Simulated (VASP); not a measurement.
# CaHBr (P4/nmm) in VASP: single point with r2SCAN

Aim: the single point of CaHBr with r2SCAN.

Everything below comes from runs of VASP 6.6.1. Logs are shortened: lines on timing, memory, paths and dates and some standing lists are left out, and cuts for length are marked.

## Step 1: The cell of the first run

It takes space group P4/nmm (No. 129, tetragonal). The conventional cell has a = 3.976 Å, b = 3.976 Å, c = 7.083 Å, α = 90.00°, β = 90.00°, γ = 90.00°. Within 3.1 Å of Ca (site symmetry 4mm) lie 4 H at 2.34 Å and 4 Br at 3.05 Å. H (site symmetry -4m2) has 4 Ca at 2.34 Å and 4 H at 2.81 Å and 4 Br at 3.13 Å within 3.2 Å. Within 4.0 Å of Br (site symmetry 4mm) lie 6 Ca at 3.05 to 3.66 Å and 4 H at 3.13 Å and 8 Br at 3.59 to 3.98 Å.

## Step 2: Single point, r2SCAN

POSCAR

```
CaHBr
1.0
    3.9757630000      0.0000000000      0.0000000000
    0.0000000000      3.9757630000      0.0000000000
    0.0000000000      0.0000000000      7.0832800000
Ca H Br
2 2 2
Direct
    0.0000000000      0.5000000000      0.1744337460
    0.5000000000      0.0000000000      0.8255662540
    0.0000000000      0.0000000000      0.0000000000
    0.5000000000      0.5000000000      0.0000000000
    0.0000000000      0.5000000000      0.6577870858
    0.5000000000      0.0000000000      0.3422129142
```

INCAR.step1

```
PREC = Accurate
ENCUT = 550
ISMEAR = -1
SIGMA = 0.1
LREAL = False
LASPH = True
NELM = 120
NBANDS = 27
GGA = PE
ALGO = Normal
EDIFF = 1E-5
LWAVE = True
LCHARG = False
GGA_COMPAT = False
```

INCAR.step2

```
PREC = Accurate
ENCUT = 550
EDIFF = 1E-6
ISMEAR = -1
SIGMA = 0.1
LREAL = False
LASPH = True
NELM = 120
ALGO = Normal
ISIF = 2
LWAVE = False
LCHARG = True
METAGGA = R2SCAN
LMIXTAU = True
LELF = True
LVHAR = True
NBANDS = 27
ISTART = 1
GGA_COMPAT = False
```

KPOINTS

```
Automatic mesh
0
Gamma
  8 8 4
```

Potentials or basis: VASP PAW PBE potentials, release 64 (Ca_sv, H, Br).

Run with:

```bash
cat potpaw_PBE.64/Ca_sv/POTCAR potpaw_PBE.64/H/POTCAR potpaw_PBE.64/Br/POTCAR > POTCAR
cp INCAR.step1 INCAR
mpirun -np 1 vasp_std > vasp.out
cp INCAR.step2 INCAR
mpirun -np 1 vasp_std > vasp.out
```

OUTCAR:

```text
PREC = Accurate
   ENCUT = 550
   EDIFF = 1E-6
   ISMEAR = -1
   LREAL = False
   LASPH = True
   NELM = 120
   ISIF = 2
   METAGGA = R2SCAN
   ISTART = 1

 ion  position               nearest neighbor table
   1  0.000  0.500  0.174-
   2  0.500  0.000  0.826-
   3  0.000  0.000  0.000-
   4  0.500  0.500  0.000-
   5  0.000  0.500  0.658-
   6  0.500  0.000  0.342-

  LATTYP: Found a simple tetragonal cell.
 ALAT       =     3.9757630000
 C/A-ratio  =     1.7816152522

  Lattice vectors:

 A1 = (   3.9757630000,   0.0000000000,   0.0000000000)
 A2 = (   0.0000000000,   3.9757630000,   0.0000000000)
 A3 = (   0.0000000000,   0.0000000000,   7.0832800000)

Analysis of symmetry for initial positions (statically):
=====================================================================
 Subroutine PRICEL returns:
 Original cell was already a primitive cell.

 Routine SETGRP: Setting up the symmetry group for a
 simple tetragonal supercell.

 Subroutine GETGRP returns: Found 16 space group operations
 (whereof  8 operations were pure point group operations)
 out of a pool of 16 trial point group operations.

The static configuration has the point symmetry D_2d.
 The point group associated with its full space group is D_4h.

Analysis of symmetry for dynamics (positions and initial velocities):
=====================================================================
 Subroutine PRICEL returns:
 Original cell was already a primitive cell.

 Routine SETGRP: Setting up the symmetry group for a
 simple tetragonal supercell.

 Subroutine GETGRP returns: Found 16 space group operations
 (whereof  8 operations were pure point group operations)
 out of a pool of 16 trial point group operations.

The dynamic configuration has the point symmetry D_2d.
 The point group associated with its full space group is D_4h.

 Subroutine INISYM returns: Found 16 space group operations
 (whereof  8 operations are pure point group operations),
 and found     1 'primitive' translations

----------------------------------------------------------------------------------------

                                     Primitive cell

  volume of cell :     111.9632

  direct lattice vectors                    reciprocal lattice vectors
     3.975763000  0.000000000  0.000000000     0.251524047  0.000000000  0.000000000
     0.000000000  3.975763000  0.000000000     0.000000000  0.251524047  0.000000000
     0.000000000  0.000000000  7.083280000     0.000000000  0.000000000  0.141177534

  length of vectors
     3.975763000  3.975763000  7.083280000     0.251524047  0.251524047  0.141177534

  position of ions in fractional coordinates (direct lattice)
     0.000000000  0.500000000  0.174433746
     0.500000000  0.000000000  0.825566254
     0.000000000  0.000000000  0.000000000
     0.500000000  0.500000000  0.000000000
     0.000000000  0.500000000  0.657787086
     0.500000000  0.000000000  0.342212914

  ion indices of the primitive-cell ions
   primitive index   ion index
                 1           1
                 2           2
                 3           3
                 4           4
                 5           5
                 6           6

----------------------------------------------------------------------------------------

 KPOINTS: Automatic mesh

Automatic generation of k-mesh.
 Grid dimensions read from file:
 generate k-points for:    8    8    4

 Generating k-lattice:

  Cartesian coordinates                     Fractional coordinates (reciprocal lattice)
     0.031440506  0.000000000  0.000000000     0.125000000  0.000000000  0.000000000
     0.000000000  0.031440506  0.000000000     0.000000000  0.125000000  0.000000000
     0.000000000  0.000000000  0.035294383     0.000000000  0.000000000  0.250000000

  Length of vectors
     0.031440506  0.031440506  0.035294383

  Shift w.r.t. Gamma in fractional coordinates (k-lattice)
     0.000000000  0.000000000  0.000000000

 Subroutine IBZKPT returns following result:
 ===========================================

 Found     45 irreducible k-points:

 Following reciprocal coordinates:
            Coordinates               Weight
  0.000000  0.000000  0.000000      1.000000
  0.125000  0.000000  0.000000      4.000000
  0.250000  0.000000  0.000000      4.000000
  0.375000  0.000000  0.000000      4.000000
  0.500000  0.000000  0.000000      2.000000
  0.125000  0.125000  0.000000      4.000000
[... 16 lines left out ...]
  0.375000  0.125000  0.250000     16.000000
  0.500000  0.125000  0.250000      8.000000
 [... further k-points ...]
   k-points           NKPTS =     45   k-points in BZ     NKDIM =     45   number of bands    NBANDS=     27
   number of dos      NEDOS =    301   number of ions     NIONS =      6
   total plane-waves  NPLWV =  48600
   dimension x,y,z NGX =    30 NGY =   30 NGZ =   54
   dimension x,y,z NGXF=    60 NGYF=   60 NGZF=  108
   ions per type =               2   2   2
   NGX,Y,Z   is equivalent  to a cutoff of  12.54, 12.54, 12.67 a.u.
   NGXF,Y,Z  is equivalent  to a cutoff of  25.09, 25.09, 25.35 a.u.
 SYSTEM =  unknown system
   PREC   = accura    normal or accurate (medium, high low for compatibility)
   ISTART =      1    job   : 0-new  1-cont  2-samecut
   ICHARG =      0    charge: 1-file 2-atom 10-const
   ISPIN  =      1    spin polarized calculation?
   LNONCOLLINEAR =      F non collinear calculations
   LSORBIT =      F    spin-orbit coupling
   LASPH  =      T    aspherical Exc in radial PAW
   ENCUT  =  550.0 eV  40.42 Ry    6.36 a.u.   7.60  7.60 13.54*2*pi/ulx,y,z
   NELM   =    120;   NELMIN=  2; NELMDL=  0     # of ELM steps
   EDIFF  = 0.1E-05   stopping-criterion for ELM
   LREAL  =      F    real-space projection
   EDIFFG = 0.1E-04   stopping-criterion for IOM
   NSW    =      0    number of steps for IOM
   IBRION =     -1    ionic relax: 0-MD 1-quasi-New 2-CG
   NFREE  =      0    steps in history (QN), initial steepest desc. (CG)
   ISIF   =      2    stress and relaxation
   ISYM   =      2    0-nonsym 1-usesym 2-fastsym
   POTIM  = 0.5000    time-step for ionic-motion
   TEBEG  =    0.0;   TEEND  =   0.0 temperature during run
   PSTRESS=    0.0 pullay stress
   NELECT =      36.0000    total number of electrons
   NUPDOWN=      -1.0000    fix difference up-down
   EMIN   =  10.00;   EMAX   =-10.00  energy-range for DOS
   EFERMI =   0.00;   METHOD = LEGACY
   ISMEAR =    -1;   SIGMA  =   0.10  broadening in eV -4-tet -1-fermi 0-gaus
   EFERMI_NEDOS =   21; number of points for ismear=-14 and -15
   IALGO  =     38    algorithm
   IMIX   =      4    mixing-type and parameters
     AMIX     =   0.40;   BMIX     =  1.00
     AMIX_MAG =   1.60;   BMIX_MAG =  1.00
  volume/ion in A,a.u.               =      18.66       125.93
  Fermi-wavevector in a.u.,A,eV,Ry     =   1.121546  2.119415 17.114307  1.257866
  Thomas-Fermi vector in A             =   2.258200
   LORBIT       =      0    0 simple, 1 ext, 2 COOP (PROOUT), +10 PAW based schemes
   METAGGA = R2SCAN    functional components
   LHFCALC =     F    Hartree Fock is set to
   AEXX    =    0.0000 exact exchange contribution
   IVDW    =     0    specifies the selected vdW correction
   LEPSILON=     F    determine dielectric tensor
   LRPA    =     F    only Hartree local field effects (RPA)
 non-spin polarized calculation
  energy-cutoff  :      550.00
  volume of cell :      111.96
 maximum number of plane-waves:      3309
   NGX = 15   NGY = 15   NGZ = 27

 number of electron      35.9999990 magnetization

 Free energy of the ion-electron system (eV)
  ---------------------------------------------------
  ext. energy  EPLUGINS =         0.00000000
  ---------------------------------------------------
  free energy    TOTEN  =       -56.58135285 eV

  energy without entropy =      -56.58135285  energy(sigma->0) =      -56.58135285

 E-fermi :   3.4756     XC(G=0):  -9.6270

 val. band max:        1.4384485381   @ k =   0.0000   0.0000   0.5000
 cond. band min:       5.5924603201   @ k =   0.0000   0.0000   0.5000
 fundamental gap:      4.1540117820
 Fermi energy:         3.4756020832

 k-point     1 :       0.0000    0.0000    0.0000
  band No.  band energies     occupation
      1     -39.4032      2.00000
      2     -39.3857      2.00000
      3     -19.6242      2.00000
      4     -19.5169      2.00000
      5     -19.5081      2.00000
      6     -19.5081      2.00000
[... 19 lines left out ...]
     26       8.1937      0.00000
     27       8.2547      0.00000

 k-point     2 :       0.1250    0.0000    0.0000
  band No.  band energies     occupation
      1     -39.4019      2.00000
      2     -39.3857      2.00000
      3     -19.6197      2.00000
      4     -19.5410      2.00000
      5     -19.5049      2.00000
      6     -19.4983      2.00000
[... 19 lines left out ...]
     26       8.3677      0.00000
     27       8.4248      0.00000

 k-point     3 :       0.2500    0.0000    0.0000
  band No.  band energies     occupation
      1     -39.3985      2.00000
      2     -39.3861      2.00000
      3     -19.6113      2.00000
      4     -19.5779      2.00000
      5     -19.5059      2.00000
      6     -19.4969      2.00000
[... 19 lines left out ...]
     26       8.0840      0.00000
     27       8.8154      0.00000

 k-point     4 :       0.3750    0.0000    0.0000
  band No.  band energies     occupation
      1     -39.3941      2.00000
      2     -39.3874      2.00000
      3     -19.6130      2.00000
      4     -19.6091      2.00000
      5     -19.5239      2.00000
      6     -19.5044      2.00000
[... 19 lines left out ...]
     26       8.3194      0.00000
     27       8.9872      0.00000
[... 516 lines left out ...]
      4     -19.5759      2.00000
      5     -19.5219      2.00000
      6     -19.5066      2.00000
[... 19 lines left out ...]
     26       8.4067      0.00000
     27       8.5728      0.00000

 k-point    23 :       0.3750    0.1250    0.2500
  band No.  band energies     occupation
      1     -39.3932      2.00000
      2     -39.3870      2.00000
      3     -19.6118      2.00000
      4     -19.6060      2.00000
      5     -19.5223      2.00000
      6     -19.5149      2.00000
[... 19 lines left out ...]
     26       8.4644      0.00000
     27       8.5685      0.00000

 k-point    24 :       0.5000    0.1250    0.2500
  band No.  band energies     occupation
      1     -39.3895      2.00000
      2     -39.3895      2.00000
      3     -19.6182      2.00000
      4     -19.6182      2.00000
      5     -19.5180      2.00000
      6     -19.5180      2.00000
[... 19 lines left out ...]
     26       8.4872      0.00000
     27       8.6440      0.00000

 [... further k-points ...]

------------------------ aborting loop because EDIFF is reached ----------------------------------------

  FORCE on cell =-STRESS in cart. coord.  units (eV):
  Direction    XX          YY          ZZ          XY          YZ          ZX
  --------------------------------------------------------------------------------------
  -------------------------------------------------------------------------------------
  Total       -0.1107842     -0.1107842      1.1793513      0.0000000      0.0000000      0.0000000
  in kB       -1.5853057     -1.5853057     16.8763446      0.0000000      0.0000000      0.0000000
  external PRESSURE =       4.5685778 kB  Pullay stress =       0.0000000 kB

 VOLUME and BASIS-vectors are now :
 -----------------------------------------------------------------------------
  energy-cutoff  :      550.00
  volume of cell :      111.96
      direct lattice vectors                 reciprocal lattice vectors
     3.975763000  0.000000000  0.000000000     0.251524047  0.000000000  0.000000000
     0.000000000  3.975763000  0.000000000     0.000000000  0.251524047  0.000000000
     0.000000000  0.000000000  7.083280000     0.000000000  0.000000000  0.141177534

 POSITION                                       TOTAL-FORCE (eV/Angst)
 -----------------------------------------------------------------------------------
      0.00000      1.98788      1.23556        -0.000000      0.000000      0.027145
      1.98788      0.00000      5.84772         0.000000      0.000000     -0.027145
      0.00000      0.00000      0.00000         0.000000     -0.000000      0.000000
      1.98788      1.98788      0.00000         0.000000      0.000000      0.000000
      0.00000      1.98788      4.65929         0.000000     -0.000000      0.006721
      1.98788      0.00000      2.42399         0.000000      0.000000     -0.006721
 -----------------------------------------------------------------------------------
    total drift:                                0.000000      0.000000     -0.000000

  FREE ENERGIE OF THE ION-ELECTRON SYSTEM (eV)
  ---------------------------------------------------
  free  energy   TOTEN  =       -56.5813528513 eV

  energy  without entropy=      -56.5813528510  energy(sigma->0) =      -56.58135285
```

It took 14 min on 1 thread of Intel Xeon 8259CL, shared host; peak memory 0.32 GiB.

Results:

```yaml
Free_energy: -56.5814 eV
Pressure: 0.5 GPa
Largest_force: 0.027 eV/Å
Band_gap_on_the_k_mesh: 4.15 eV
```

Forces on the atoms (eV/Å):
```
Ca   0.000  0.000  0.027
Ca   0.000  0.000 -0.027
H    0.000  0.000  0.000
H    0.000  0.000  0.000
Br   0.000  0.000  0.007
Br   0.000  0.000 -0.007
```

Caveat: the PAW data sets were made with another functional, which shifts forces and pressure a little.
